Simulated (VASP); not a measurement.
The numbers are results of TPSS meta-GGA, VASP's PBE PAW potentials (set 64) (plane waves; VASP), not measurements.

The input files of a VASP run:

KPOINTS:
```
Automatic mesh
0
Gamma
7 7 7
0 0 0
```

### INCAR
```
SYSTEM=PbS
PREC=Accurate; ENCUT=520; LREAL=.FALSE.
LASPH=.TRUE.
EDIFF=1E-6; NELM=100; ALGO=Normal
LMAXMIX=4; LMIXTAU=.TRUE.
ISMEAR=0; SIGMA=0.05
METAGGA=TPSS
IBRION=2; NSW=60; ISIF=3
EDIFFG=-0.01
LWAVE=.FALSE.; LCHARG=.FALSE.
```

**POSCAR**
```
PbS
1
    0.0000000000     2.9700000000     2.9700000000
    2.9700000000     0.0000000000     2.9700000000
    2.9700000000     2.9700000000     0.0000000000
Pb S
1 1
Direct
  0.0000000000   0.0000000000   0.0000000000
  0.5000000000   0.5000000000   0.5000000000
```

POTCAR, in this order: Pb_d S (PBE.64 set). Program: vasp_std.

Output of the run:

### OUTCAR
```
 ion  position               nearest neighbor table
   1  0.000  0.000  0.000-   2 2.97   2 2.97   2 2.97   2 2.97   2 2.97   2 2.97
   2  0.500  0.500  0.500-   1 2.97   1 2.97   1 2.97   1 2.97   1 2.97   1 2.97
  LATTYP: Found a face centered cubic cell.
 ALAT       =     5.9400000000
 Subroutine PRICEL returns:
 Original cell was already a primitive cell.
 Subroutine GETGRP returns: Found 48 space group operations
The static configuration has the point symmetry O_h .
The dynamic configuration has the point symmetry O_h .
 Subroutine INISYM returns: Found 48 space group operations
 Subroutine IBZKPT returns following result:
 Found     20 irreducible k-points:

 Following reciprocal coordinates:
            Coordinates               Weight
  0.000000  0.000000  0.000000      1.000000
  0.142857  0.000000  0.000000      8.000000
  0.285714  0.000000  0.000000      8.000000
  0.428571  0.000000  0.000000      8.000000
  0.142857  0.142857  0.000000      6.000000
  0.285714  0.142857  0.000000     24.000000
  0.428571  0.142857  0.000000     24.000000
 -0.428571  0.142857  0.000000     24.000000
 -0.285714  0.142857  0.000000     24.000000
...
```

OSZICAR:
```
       N       E                     dE             d eps       ncg     rms          rms(c)
DAV:   1     0.146641872443E+03    0.14664E+03   -0.98278E+03   560   0.151E+03
DAV:   2    -0.184765818834E+01   -0.14849E+03   -0.14509E+03   578   0.357E+02
DAV:   3    -0.141129927465E+02   -0.12265E+02   -0.11976E+02   760   0.104E+02
DAV:   4    -0.143794009645E+02   -0.26641E+00   -0.26628E+00   606   0.174E+01
DAV:   5    -0.143879585295E+02   -0.85576E-02   -0.85573E-02   802   0.312E+00    0.545E+00
DAV:   6    -0.132751678493E+02    0.11128E+01   -0.53142E+00   560   0.305E+01    0.222E+00
DAV:   7    -0.133345440950E+02   -0.59376E-01   -0.48915E-01   732   0.887E+00    0.161E+00
DAV:   8    -0.133315057371E+02    0.30384E-02   -0.45575E-01   572   0.500E+00    0.108E+00
DAV:   9    -0.133147465840E+02    0.16759E-01   -0.79296E-02   572   0.365E+00    0.787E-01
DAV:  10    -0.133445127414E+02   -0.29766E-01   -0.33495E-02   566   0.280E+00    0.175E-01
DAV:  11    -0.133458969644E+02   -0.13842E-02   -0.89628E-03   614   0.144E+00    0.185E-01
DAV:  12    -0.133467709567E+02   -0.87399E-03   -0.58296E-04   608   0.261E-01    0.167E-01
DAV:  13    -0.133474180930E+02   -0.64714E-03   -0.14587E-03   704   0.604E-01    0.425E-02
DAV:  14    -0.133476525408E+02   -0.23445E-03   -0.34888E-04   566   0.201E-01    0.555E-02
DAV:  15    -0.133476589580E+02   -0.64172E-05   -0.16172E-05   596   0.496E-02    0.406E-02
DAV:  16    -0.133476680414E+02   -0.90834E-05   -0.39086E-05   668   0.975E-02    0.519E-03
DAV:  17    -0.133476715178E+02   -0.34763E-05   -0.50753E-06   668   0.388E-02    0.154E-02
DAV:  18    -0.133476719366E+02   -0.41886E-06   -0.74521E-07   382   0.151E-02
   1 F= -.13347672E+02 E0= -.13347672E+02  d E =-.133477E+02
       N       E                     dE             d eps       ncg     rms          rms(c)
DAV:   1    -0.135279513398E+02   -0.18028E+00   -0.62040E+00   692   0.476E+01    0.246E+00
DAV:   2    -0.133771433835E+02    0.15081E+00   -0.32061E-01   680   0.973E+00    0.916E-01
DAV:   3    -0.133507697411E+02    0.26374E-01   -0.11454E-01   698   0.630E+00    0.199E-01
DAV:   4    -0.133517051527E+02   -0.93541E-03   -0.42299E-03   560   0.648E-01    0.130E-01
DAV:   5    -0.133511933428E+02    0.51181E-03   -0.21522E-03   572   0.432E-01    0.344E-02
DAV:   6    -0.133522685333E+02   -0.10752E-02   -0.86843E-04   560   0.261E-01    0.184E-02
DAV:   7    -0.133523368506E+02   -0.68317E-04   -0.59217E-05   674   0.780E-02    0.873E-03
DAV:   8    -0.133523412877E+02   -0.44371E-05   -0.17740E-05   590   0.550E-02    0.290E-03
DAV:   9    -0.133523412938E+02   -0.60545E-08   -0.13038E-05   584   0.675E-02    0.234E-03
DAV:  10    -0.133523462463E+02   -0.49525E-05   -0.10933E-05   578   0.677E-02    0.233E-03
DAV:  11    -0.133523508002E+02   -0.45539E-05   -0.14146E-06   382   0.199E-02    0.444E-04
DAV:  12    -0.133523510612E+02   -0.26102E-06   -0.14049E-07   310   0.455E-03
   2 F= -.13352351E+02 E0= -.13352351E+02  d E =-.467912E-02
       N       E                     dE             d eps       ncg     rms          rms(c)
DAV:   1    -0.133666629928E+02   -0.14312E-01   -0.45553E-01   686   0.123E+01    0.690E-01
DAV:   2    -0.133548505615E+02    0.11812E-01   -0.25022E-02   680   0.279E+00    0.250E-01
DAV:   3    -0.133529374208E+02    0.19131E-02   -0.83635E-03   692   0.171E+00    0.622E-02
DAV:   4    -0.133530314550E+02   -0.94034E-04   -0.31246E-04   560   0.179E-01    0.398E-02
DAV:   5    -0.133530046750E+02    0.26780E-04   -0.18553E-04   560   0.135E-01    0.915E-03
DAV:   6    -0.133531111105E+02   -0.10644E-03   -0.66076E-05   560   0.735E-02    0.568E-03
DAV:   7    -0.133531134738E+02   -0.23634E-05   -0.55150E-06   674   0.215E-02    0.241E-03
DAV:   8    -0.133531142933E+02   -0.81948E-06   -0.31300E-07   304   0.569E-03
   3 F= -.13353114E+02 E0= -.13353114E+02  d E =-.544236E-02
```

### OUTCAR
```
------------------------ aborting loop because EDIFF is reached ----------------------------------------
  FORCE on cell =-STRESS in cart. coord.  units (eV):
  Direction    XX          YY          ZZ          XY          YZ          ZX
  --------------------------------------------------------------------------------------
  Total       -0.0006578     -0.0006578     -0.0006578      0.0000000     -0.0000000      0.0000000
  in kB       -0.0196395     -0.0196395     -0.0196395      0.0000000     -0.0000000      0.0000000
  external PRESSURE =      -0.0196395 kB  Pullay stress =       0.0000000 kB
  volume of cell :       53.66
      direct lattice vectors                 reciprocal lattice vectors
    -0.000000000  2.993765590  2.993765590    -0.167013744  0.167013744  0.167013744
     2.993765590 -0.000000000  2.993765590     0.167013744 -0.167013744  0.167013744
     2.993765590  2.993765590  0.000000000     0.167013744  0.167013744 -0.167013744
  FREE ENERGIE OF THE ION-ELECTRON SYSTEM (eV)
  ---------------------------------------------------
  free  energy   TOTEN  =       -13.3531142933 eV

  energy  without entropy=      -13.3531142933  energy(sigma->0) =      -13.35311429

 reached required accuracy - stopping structural energy minimisation
```
(Selected blocks of OUTCAR.)

### CONTCAR
```
PbS
   1.00000000000000
    -0.0000000000000000    2.9937655902107494    2.9937655902107494
     2.9937655902107494   -0.0000000000000000    2.9937655902107494
     2.9937655902107494    2.9937655902107494    0.0000000000000000
  Pb              S
     1     1
Direct
     0.0000000000000000    0.0000000000000000    0.0000000000000000
     0.5000000000000000    0.5000000000000000    0.5000000000000000
```

### OUTCAR
```
 val. band max:        5.1389692871   @ k =   0.4286   0.0000   0.0000

 cond. band min:       6.1400062827   @ k =   0.4286   0.0000   0.0000


 Fermi energy:         5.4333411675

 k-point     1 :       0.0000    0.0000    0.0000
  band No.  band energies     occupation
      1     -11.4517      2.00000
      2     -11.4517      2.00000
      3     -11.4517      2.00000
      4     -11.4380      2.00000
      5     -11.4380      2.00000
      6      -8.2128      2.00000
      7      -0.6791      2.00000
      8       3.3312      2.00000
      9       3.3312      2.00000
     10       3.3312      2.00000
     11      10.6728      0.00000
     12      10.6728      0.00000
     13      10.6728      0.00000
     14      12.2618      0.00000

 k-point     2 :       0.1429    0.0000    0.0000
  band No.  band energies     occupation
      1     -11.4509      2.00000
      2     -11.4493      2.00000
      3     -11.4493      2.00000
      4     -11.4378      2.00000
      5     -11.4378      2.00000
      6      -8.0489      2.00000
      7      -1.2139      2.00000
      8       3.3798      2.00000
      9       3.3798      2.00000
     10       3.7262      2.00000
     11       9.1880      0.00000
     12       9.7588      0.00000
     13       9.7588      0.00000
     14      12.0973      0.00000

 k-point     3 :       0.2857    0.0000    0.0000
  band No.  band energies     occupation
      1     -11.4583      2.00000
      2     -11.4583      2.00000
      3     -11.4494      2.00000
      4     -11.4228      2.00000
      5     -11.4228      2.00000
      6      -7.6132      2.00000
      7      -2.2905      2.00000
      8       3.5139      2.00000
      9       3.5139      2.00000
     10       4.4502      2.00000
     11       7.3934      0.00000
     12       8.4598      0.00000
     13       8.4598      0.00000
     14      12.4166      0.00000

 k-point     4 :       0.4286    0.0000    0.0000
  band No.  band energies     occupation
...
```

Energy and stress use the plane-wave basis of the starting cell. Unless said otherwise, spin-orbit coupling is left out, though it shifts the bands of the heavy elements here.

The compound is PbS in the rock salt structure. This run relaxes it. The band edges printed are those on the k-mesh, which misses the L point (0.5, 0, 0), where PbS has its smallest gap, so the gap between them is too wide. Symmetry was kept, so distortions that lower it aren't found.
